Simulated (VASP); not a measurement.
Calculation: PBE GGA, VASP's PBE PAW potentials (set 64) (plane waves; VASP).

A VASP calculation is set up with these files.

**INCAR**
```
! general
SYSTEM   =  Ti23O47
PREC     =  Normal
ENCUT    =  400
LREAL    =  Auto
LASPH    =  .TRUE.
ISYM     =  0
NELECT   =  375.0

! electronic loop
EDIFF    =  1E-5
NELM     =  100
NELMIN   =  4
ALGO     =  Fast
LMAXMIX  =  4

! smearing
ISMEAR   =  0
SIGMA    =  0.05

! functional
GGA      =  PE

! spin
ISPIN    =  2
MAGMOM   =  70*0.0429
NUPDOWN  =  3

! ions
IBRION   =  2
NSW      =  60
ISIF     =  2
EDIFFG   =  -0.03

! output
LWAVE    =  .FALSE.
LCHARG   =  .FALSE.
LORBIT   =  10
```

POSCAR:
```
Ti23O47
1
    9.3112496648     0.0000000000     0.0000000000
    0.0000000000     9.3112496648     0.0000000000
    0.0000000000     0.0000000000     8.9060270302
Ti O
23 47
Direct
  0.0000000000   0.0000000000   0.0000000000
  0.2500000000   0.2500000000   0.1666670000
  0.0000000000   0.0000000000   0.3333330000
  0.2500000000   0.2500000000   0.5000000000
  0.0000000000   0.0000000000   0.6666670000
  0.2500000000   0.2500000000   0.8333330000
  0.0000000000   0.5000000000   0.0000000000
  0.2500000000   0.7500000000   0.1666670000
  0.0000000000   0.5000000000   0.3333330000
  0.2500000000   0.7500000000   0.5000000000
  0.0000000000   0.5000000000   0.6666670000
  0.2500000000   0.7500000000   0.8333330000
  0.5000000000   0.0000000000   0.0000000000
  0.7500000000   0.2500000000   0.1666670000
  0.5000000000   0.0000000000   0.3333330000
  0.7500000000   0.2500000000   0.5000000000
  0.5000000000   0.0000000000   0.6666670000
  0.7500000000   0.2500000000   0.8333330000
  0.4982530000   0.4995550000   0.9955450000
  0.7500000000   0.7500000000   0.1666670000
  0.7500000000   0.7500000000   0.5000000000
  0.5010550000   0.4953990000   0.6696360000
  0.7500000000   0.7500000000   0.8333330000
  0.1525000000   0.1525000000   0.0000000000
  0.4025000000   0.0975000000   0.1666670000
  0.0975000000   0.4025000000   0.1666670000
  0.3475000000   0.3475000000   0.0000000000
  0.1525000000   0.1525000000   0.3333330000
  0.4025000000   0.0975000000   0.5000000000
  0.0975000000   0.4025000000   0.5000000000
  0.3456460000   0.3431140000   0.3298240000
  0.1525000000   0.1525000000   0.6666670000
  0.4025000000   0.0975000000   0.8333330000
  0.0975000000   0.4025000000   0.8333330000
  0.3475000000   0.3475000000   0.6666670000
  0.1525000000   0.6525000000   0.0000000000
  0.0975000000   0.9025000000   0.1666670000
  0.3475000000   0.8475000000   0.0000000000
  0.1525000000   0.6525000000   0.3333330000
  0.4034200000   0.5944540000   0.5032260000
  0.0975000000   0.9025000000   0.5000000000
  0.3475000000   0.8475000000   0.3333330000
  0.1525000000   0.6525000000   0.6666670000
  0.4025000000   0.5975000000   0.8333330000
  0.0975000000   0.9025000000   0.8333330000
  0.3475000000   0.8475000000   0.6666670000
  0.6525000000   0.1525000000   0.0000000000
  0.9025000000   0.0975000000   0.1666670000
  0.5957960000   0.3985840000   0.1624850000
  0.8475000000   0.3475000000   0.0000000000
  0.6525000000   0.1525000000   0.3333330000
  0.9025000000   0.0975000000   0.5000000000
  0.6004660000   0.4077780000   0.4951220000
  0.8475000000   0.3475000000   0.3333330000
  0.6525000000   0.1525000000   0.6666670000
  0.9025000000   0.0975000000   0.8333330000
  0.5975000000   0.4025000000   0.8333330000
  0.8475000000   0.3475000000   0.6666670000
  0.6525000000   0.6525000000   0.0000000000
  0.9025000000   0.5975000000   0.1666670000
  0.5975000000   0.9025000000   0.1666670000
  0.8475000000   0.8475000000   0.0000000000
  0.6571800000   0.6533930000   0.3303330000
  0.9025000000   0.5975000000   0.5000000000
  0.5975000000   0.9025000000   0.5000000000
  0.8475000000   0.8475000000   0.3333330000
  0.6525000000   0.6525000000   0.6666670000
  0.9025000000   0.5975000000   0.8333330000
  0.5975000000   0.9025000000   0.8333330000
  0.8475000000   0.8475000000   0.6666670000
```

**KPOINTS**
```
Automatic mesh
0
Gamma
1 1 1
0 0 0
```

POTCAR, in this order: Ti O (PBE.64 set). Program: vasp_gam.

The cell is charged, with a uniform compensating background. The supercell is sampled at Γ alone, which is coarse: total energies, pressure and levels can be off, energies of defects by several tenths of an eV. NUPDOWN holds the cell at a moment of 3 μB. This is an excited high-spin state, not the ground state: the highest filled spin-up level (3.03 eV) lies far above the lowest empty spin-down level (0.92 eV).

Estimate the energy per atom (σ→0).

energy per atom (σ→0): -8.655 eV/atom

**OSZICAR**
```
...
       N       E                     dE             d eps       ncg     rms          rms(c)
DAV:   1    -0.605893861162E+03    0.22135E-03   -0.21647E-01   908   0.115E+00    0.117E-01
RMM:   2    -0.605894208435E+03   -0.34727E-03   -0.56307E-03   912   0.222E-01    0.168E-01
RMM:   3    -0.605894316574E+03   -0.10814E-03   -0.13500E-03   983   0.955E-02    0.948E-02
RMM:   4    -0.605894286155E+03    0.30419E-04   -0.26166E-04   969   0.428E-02    0.752E-02
RMM:   5    -0.605894271202E+03    0.14954E-04   -0.80395E-05   891   0.271E-02    0.423E-02
RMM:   6    -0.605894270154E+03    0.10475E-05   -0.35693E-05   633   0.155E-02
  30 F= -.60589427E+03 E0= -.60587622E+03  d E =-.188283E-03  mag=     3.0000
```

The cell is a supercell with a defect, built from TiO2 (rutile): vac_Ti-vac_O, charge -1.
